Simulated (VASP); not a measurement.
# Sr2CrO4 (I4/mmm) in VASP: single point with r2SCAN

Aim: the single point of Sr2CrO4 with r2SCAN.

All numbers are computed with VASP 6.6.1; they aren't measurements. Logs are shortened: lines on timing, memory, paths and dates and some standing lists are left out, and cuts for length are marked.

## 1. The cell of the first run

It takes space group I4/mmm (No. 139, tetragonal). Conventional cell: a = 3.808 Å, b = 3.808 Å, c = 12.544 Å, α = 90.00°, β = 90.00°, γ = 90.00°. Within 3.3 Å of Sr (site symmetry 4mm) lie 9 O at 2.41 to 2.70 Å and 4 Cr at 3.26 Å. Within 2.5 Å of Cr (site symmetry 4/mmm) lie 6 O at 1.90 to 2.02 Å. O (site symmetry mmm) has 2 Cr at 1.90 Å within 2.5 Å. Within 2.8 Å of O (site symmetry 4mm) lie 1 Cr at 2.02 Å and 5 Sr at 2.41 to 2.70 Å and 4 O at 2.78 Å.

## 2. Single point, r2SCAN

File POSCAR:

```
Sr2CrO4
1.0
    0.0000000000      3.8079566000      0.0000000000
    3.8079566000      0.0000000000      0.0000000000
    1.9039783000      1.9039783000     -6.2718018800
Sr Cr O
2 1 4
Direct
    0.1468000000      0.1468000000      0.7064000000
    0.8532000000      0.8532000000      0.2936000000
    0.5000000000      0.5000000000      0.0000000000
    0.5000000000      0.0000000000      0.0000000000
    0.0000000000      0.5000000000      0.0000000000
    0.3389000000      0.3389000000      0.3222000000
    0.6611000000      0.6611000000      0.6778000000
```

File INCAR.step1:

```
PREC = Accurate ; ENCUT = 520
ISMEAR = -1 ; SIGMA = 0.1
LREAL = False ; LASPH = True
NELM = 60 ; NBANDS = 37
NELECT = 58.0 ; GGA = PE
ALGO = Normal ; EDIFF = 1E-4
LWAVE = True ; LCHARG = False
```

File INCAR.step2:

```
PREC = Accurate ; ENCUT = 520
EDIFF = 1E-6 ; ISMEAR = -1
SIGMA = 0.1 ; LREAL = False
LASPH = True ; NELM = 60
ALGO = Normal ; ISIF = 2
LWAVE = False ; LCHARG = False
METAGGA = R2SCAN ; LMIXTAU = True
NBANDS = 37 ; NELECT = 58.0
ISTART = 1
```

File KPOINTS:

```
regular mesh
0
Gamma
  5 5 5
```

Potentials or basis: VASP PAW PBE potentials, release 64 (Sr_sv, Cr_pv, O).

The run is started by

```console
$ cat potpaw_PBE.64/Sr_sv/POTCAR potpaw_PBE.64/Cr_pv/POTCAR potpaw_PBE.64/O/POTCAR > POTCAR
$ cp INCAR.step1 INCAR
$ mpirun -np 1 vasp_std > vasp.out
$ cp INCAR.step2 INCAR
$ mpirun -np 1 vasp_std > vasp.out
```

OUTCAR:

```text
PREC = Accurate
   ENCUT = 520
   EDIFF = 1E-6
   ISMEAR = -1
   LREAL = False
   LASPH = True
   NELM = 60
   ISIF = 2
   METAGGA = R2SCAN
   NELECT = 58.0
   ISTART = 1

 ion  position               nearest neighbor table
   1  0.147  0.147  0.706-   6 2.41   5 2.65   4 2.65   5 2.65   4 2.65   7 2.70   7 2.70   7 2.70
                             7 2.70   3 3.26   3 3.26   3 3.26   3 3.26   2 3.68   2 3.74   2 3.74
   2  0.853  0.853  0.294-   7 2.41   5 2.65   4 2.65   5 2.65   4 2.65   6 2.70   6 2.70   6 2.70
                             6 2.70   3 3.26   3 3.26   3 3.26   3 3.26   1 3.68   1 3.74   1 3.74
   3  0.500  0.500  0.000-   4 1.90   5 1.90   4 1.90   5 1.90   6 2.02   7 2.02   1 3.26   2 3.26
                             1 3.26   2 3.26   1 3.26   2 3.26   1 3.26   2 3.26
   4  0.500  0.000  0.000-   3 1.90   3 1.90   1 2.65   2 2.65   1 2.65   2 2.65
   5  0.000  0.500  0.000-   3 1.90   3 1.90   1 2.65   2 2.65   2 2.65   1 2.65
   6  0.339  0.339  0.322-   3 2.02   1 2.41   2 2.70   2 2.70   2 2.70   2 2.70
   7  0.661  0.661  0.678-   3 2.02   2 2.41   1 2.70   1 2.70   1 2.70   1 2.70

  LATTYP: Found a body centered tetragonal cell.
 ALAT       =     3.8079566000
 C/A-ratio  =     3.2940511349

  Lattice vectors:

 A1 = (  -1.9039783000,   1.9039783000,   6.2718018800)
 A2 = (   1.9039783000,  -1.9039783000,   6.2718018800)
 A3 = (   1.9039783000,   1.9039783000,  -6.2718018800)

Analysis of symmetry for initial positions (statically):
=====================================================================
 Subroutine PRICEL returns:
 Original cell was already a primitive cell.

 Routine SETGRP: Setting up the symmetry group for a
 body centered tetragonal supercell.

 Subroutine GETGRP returns: Found 16 space group operations
 (whereof 16 operations were pure point group operations)
 out of a pool of 16 trial point group operations.

The static configuration has the point symmetry D_4h.

Analysis of symmetry for dynamics (positions and initial velocities):
=====================================================================
 Subroutine PRICEL returns:
 Original cell was already a primitive cell.

 Routine SETGRP: Setting up the symmetry group for a
 body centered tetragonal supercell.

 Subroutine GETGRP returns: Found 16 space group operations
 (whereof 16 operations were pure point group operations)
 out of a pool of 16 trial point group operations.

The dynamic configuration has the point symmetry D_4h.

 Subroutine INISYM returns: Found 16 space group operations
 (whereof 16 operations are pure point group operations),
 and found     1 'primitive' translations

----------------------------------------------------------------------------------------

                                     Primitive cell

  volume of cell :      90.9445

  direct lattice vectors                    reciprocal lattice vectors
     0.000000000  3.807956600  0.000000000     0.000000000  0.262608035  0.079721906
     3.807956600  0.000000000  0.000000000     0.262608035  0.000000000  0.079721906
     1.903978300  1.903978300 -6.271801880     0.000000000  0.000000000 -0.159443812

  length of vectors
     3.807956600  3.807956600  6.825376587     0.274442275  0.274442275  0.159443812

  position of ions in fractional coordinates (direct lattice)
     0.146800000  0.146800000  0.706400000
     0.853200000  0.853200000  0.293600000
     0.500000000  0.500000000  0.000000000
     0.500000000  0.000000000  0.000000000
     0.000000000  0.500000000  0.000000000
     0.338900000  0.338900000  0.322200000
     0.661100000  0.661100000  0.677800000

  ion indices of the primitive-cell ions
   primitive index   ion index
                 1           1
                 2           2
                 3           3
                 4           4
                 5           5
                 6           6
                 7           7

----------------------------------------------------------------------------------------

 KPOINTS: regular mesh

Automatic generation of k-mesh.
 Grid dimensions read from file:
 generate k-points for:    5    5    5

 Generating k-lattice:

  Cartesian coordinates                     Fractional coordinates (reciprocal lattice)
     0.000000000  0.052521607  0.015944381     0.200000000  0.000000000 -0.000000000
     0.052521607  0.000000000  0.015944381     0.000000000  0.200000000 -0.000000000
     0.000000000  0.000000000 -0.031888762     0.000000000  0.000000000  0.200000000

  Length of vectors
     0.054888455  0.054888455  0.031888762

  Shift w.r.t. Gamma in fractional coordinates (k-lattice)
     0.000000000  0.000000000  0.000000000

 Subroutine IBZKPT returns following result:
 ===========================================

 Found     18 irreducible k-points:

 Following reciprocal coordinates:
            Coordinates               Weight
  0.000000  0.000000  0.000000      1.000000
  0.200000  0.000000  0.000000      8.000000
  0.400000  0.000000 -0.000000      8.000000
  0.200000  0.200000  0.000000      8.000000
  0.400000  0.200000 -0.000000     16.000000
 -0.400000  0.200000  0.000000     16.000000
[... 10 lines left out ...]
  0.000000  0.000000  0.400000      2.000000
 -0.200000  0.000000  0.400000      4.000000
   k-points           NKPTS =     18   k-points in BZ     NKDIM =     18   number of bands    NBANDS=     37
   number of dos      NEDOS =    301   number of ions     NIONS =      7
   total plane-waves  NPLWV =  42336
   dimension x,y,z NGX =    28 NGY =   28 NGZ =   54
   dimension x,y,z NGXF=    56 NGYF=   56 NGZF=  108
   ions per type =               2   1   4
   NGX,Y,Z   is equivalent  to a cutoff of  12.22, 12.22, 13.15 a.u.
   NGXF,Y,Z  is equivalent  to a cutoff of  24.45, 24.45, 26.31 a.u.
 SYSTEM =  unknown system
   PREC   = accura    normal or accurate (medium, high low for compatibility)
   ISTART =      1    job   : 0-new  1-cont  2-samecut
   ICHARG =      0    charge: 1-file 2-atom 10-const
   ISPIN  =      1    spin polarized calculation?
   LNONCOLLINEAR =      F non collinear calculations
   LSORBIT =      F    spin-orbit coupling
   LASPH  =      T    aspherical Exc in radial PAW
   ENCUT  =  520.0 eV  38.22 Ry    6.18 a.u.   7.08  7.08 12.69*2*pi/ulx,y,z
   NELM   =     60;   NELMIN=  2; NELMDL=  0     # of ELM steps
   EDIFF  = 0.1E-05   stopping-criterion for ELM
   LREAL  =      F    real-space projection
   EDIFFG = 0.1E-04   stopping-criterion for IOM
   NSW    =      0    number of steps for IOM
   IBRION =     -1    ionic relax: 0-MD 1-quasi-New 2-CG
   NFREE  =      0    steps in history (QN), initial steepest desc. (CG)
   ISIF   =      2    stress and relaxation
   ISYM   =      2    0-nonsym 1-usesym 2-fastsym
   POTIM  = 0.5000    time-step for ionic-motion
   TEBEG  =    0.0;   TEEND  =   0.0 temperature during run
   PSTRESS=    0.0 pullay stress
   NELECT =      58.0000    total number of electrons
   NUPDOWN=      -1.0000    fix difference up-down
   EMIN   =  10.00;   EMAX   =-10.00  energy-range for DOS
   EFERMI =   0.00;   METHOD = LEGACY
   ISMEAR =    -1;   SIGMA  =   0.10  broadening in eV -4-tet -1-fermi 0-gaus
   EFERMI_NEDOS =   21; number of points for ismear=-14 and -15
   IALGO  =     38    algorithm
   IMIX   =      4    mixing-type and parameters
     AMIX     =   0.40;   BMIX     =  1.00
     AMIX_MAG =   1.60;   BMIX_MAG =  1.00
  volume/ion in A,a.u.               =      12.99        87.67
  Fermi-wavevector in a.u.,A,eV,Ry     =   1.409155  2.662917 27.017326  1.985717
  Thomas-Fermi vector in A             =   2.531240
   LORBIT       =      0    0 simple, 1 ext, 2 COOP (PROOUT), +10 PAW based schemes
   METAGGA = R2SCAN    functional components
   LHFCALC =     F    Hartree Fock is set to
   AEXX    =    0.0000 exact exchange contribution
   IVDW    =     0    specifies the selected vdW correction
   LEPSILON=     F    determine dielectric tensor
   LRPA    =     F    only Hartree local field effects (RPA)
 non-spin polarized calculation
  energy-cutoff  :      520.00
  volume of cell :       90.94
 maximum number of plane-waves:      2469
   NGX = 15   NGY = 15   NGZ = 25

 number of electron      58.0000025 magnetization

 Free energy of the ion-electron system (eV)
  ---------------------------------------------------
  ext. energy  EPLUGINS =         0.00000000
  ---------------------------------------------------
  free energy    TOTEN  =       -75.71115329 eV

  energy without entropy =      -75.55647789  energy(sigma->0) =      -75.63381559

 E-fermi :   7.5879     XC(G=0): -11.9220

 val. band max:        7.5198221524   @ k =   0.4000   0.0000  -0.0000
 cond. band min:       7.6146560856   @ k =  -0.4000   0.2000   0.0000
 fundamental gap:      0.0948339332
 Fermi energy:         7.5878906337

 k-point     1 :       0.0000    0.0000    0.0000
  band No.  band energies     occupation
      1     -37.8057      2.00000
      2     -37.8056      2.00000
      3     -37.4568      2.00000
      4     -31.4074      2.00000
      5     -31.3117      2.00000
      6     -15.5886      2.00000
[... 29 lines left out ...]
     36      10.7585      0.00000
     37      10.7850      0.00000

 k-point     2 :       0.2000    0.0000    0.0000
  band No.  band energies     occupation
      1     -37.8150      2.00000
      2     -37.8052      2.00000
      3     -37.4562      2.00000
      4     -31.3881      2.00000
      5     -31.3109      2.00000
      6     -15.4506      2.00000
[... 29 lines left out ...]
     36      10.7171      0.00000
     37      10.8448      0.00000

 k-point     3 :       0.4000    0.0000   -0.0000
  band No.  band energies     occupation
      1     -37.8301      2.00000
      2     -37.8045      2.00000
      3     -37.4553      2.00000
      4     -31.3500      2.00000
      5     -31.3163      2.00000
      6     -15.4539      2.00000
[... 29 lines left out ...]
     36      11.1684      0.00000
     37      11.1710      0.00000

 k-point     4 :       0.2000    0.2000    0.0000
  band No.  band energies     occupation
      1     -37.8147      2.00000
      2     -37.8144      2.00000
      3     -37.4557      2.00000
      4     -31.3686      2.00000
      5     -31.3113      2.00000
      6     -15.3979      2.00000
[... 29 lines left out ...]
     36      10.6181      0.00000
     37      11.1157      0.00000
[... 443 lines left out ...]
      1     -37.8147      2.00000
      2     -37.8144      2.00000
      3     -37.4557      2.00000
      4     -31.3564      2.00000
      5     -31.3236      2.00000
      6     -15.5427      2.00000
[... 29 lines left out ...]
     36      10.6118      0.00000
     37      10.9414      0.00000

 k-point    17 :       0.0000    0.0000    0.4000
  band No.  band energies     occupation
      1     -37.8057      2.00000
      2     -37.8056      2.00000
      3     -37.4568      2.00000
      4     -31.3869      2.00000
      5     -31.3324      2.00000
      6     -15.7245      2.00000
[... 29 lines left out ...]
     36       9.9488      0.00000
     37      10.9568      0.00000

 k-point    18 :      -0.2000    0.0000    0.4000
  band No.  band energies     occupation
      1     -37.8150      2.00000
      2     -37.8052      2.00000
      3     -37.4563      2.00000
      4     -31.3677      2.00000
      5     -31.3314      2.00000
      6     -15.6662      2.00000
[... 29 lines left out ...]
     36      10.4895      0.00000
     37      11.0289      0.00000

------------------------ aborting loop because EDIFF is reached ----------------------------------------

  FORCE on cell =-STRESS in cart. coord.  units (eV):
  Direction    XX          YY          ZZ          XY          YZ          ZX
  --------------------------------------------------------------------------------------
  -------------------------------------------------------------------------------------
  Total       17.5235853     17.5235853     17.9948970      0.0000000     -0.0000000      0.0000000
  in kB      308.7146496    308.7146496    317.0177916      0.0000000     -0.0000000      0.0000000
  external PRESSURE =     311.4823636 kB  Pullay stress =       0.0000000 kB

 VOLUME and BASIS-vectors are now :
 -----------------------------------------------------------------------------
  energy-cutoff  :      520.00
  volume of cell :       90.94
      direct lattice vectors                 reciprocal lattice vectors
     0.000000000  3.807956600  0.000000000     0.000000000  0.262608035  0.079721906
     3.807956600  0.000000000  0.000000000     0.262608035  0.000000000  0.079721906
     1.903978300  1.903978300 -6.271801880     0.000000000  0.000000000 -0.159443812

 POSITION                                       TOTAL-FORCE (eV/Angst)
 -----------------------------------------------------------------------------------
      1.90398      1.90398     -4.43040         0.000000      0.000000     -1.241927
      3.80796      3.80796     -1.84140        -0.000000     -0.000000      1.241927
      1.90398      1.90398      0.00000        -0.000000     -0.000000      0.000000
      0.00000      1.90398      0.00000         0.000000      0.000000      0.000000
      1.90398      0.00000      0.00000         0.000000      0.000000      0.000000
      1.90398      1.90398     -2.02077         0.000000      0.000000     -1.579355
      3.80796      3.80796     -4.25103         0.000000      0.000000      1.579355
 -----------------------------------------------------------------------------------
    total drift:                                0.000000     -0.000000      0.000000

  FREE ENERGIE OF THE ION-ELECTRON SYSTEM (eV)
  ---------------------------------------------------
  free  energy   TOTEN  =       -75.7111532901 eV

  energy  without entropy=      -75.5564778865  energy(sigma->0) =      -75.63381559
```

Wall time 4 min (1 thread of Intel Xeon 6975P-C (Granite Rapids), shared host); peak memory 0.23 GiB.

What came out:

```
Free energy   : -75.7112 eV
Largest force : 1.579 eV/Å
```

Forces on the atoms (eV/Å):
```
Sr   0.000  0.000 -1.242
Sr   0.000  0.000  1.242
Cr   0.000  0.000  0.000
O    0.000  0.000  0.000
O    0.000  0.000  0.000
O    0.000  0.000 -1.579
O    0.000  0.000  1.579
```

Caveat: the cell carries a net charge on a neutralising background, which shifts energy and pressure; the cell is charged against a uniform background, so pressure and absolute levels hang on convention; the PAW data sets were made with another functional, which shifts forces and pressure a little; the run has no spin polarisation; semilocal functionals often make such compounds metallic where correlation or magnetic order opens a gap, which also shifts bond lengths. Spin polarisation is off, so any magnetic state and its effect on volume and gap are missing.
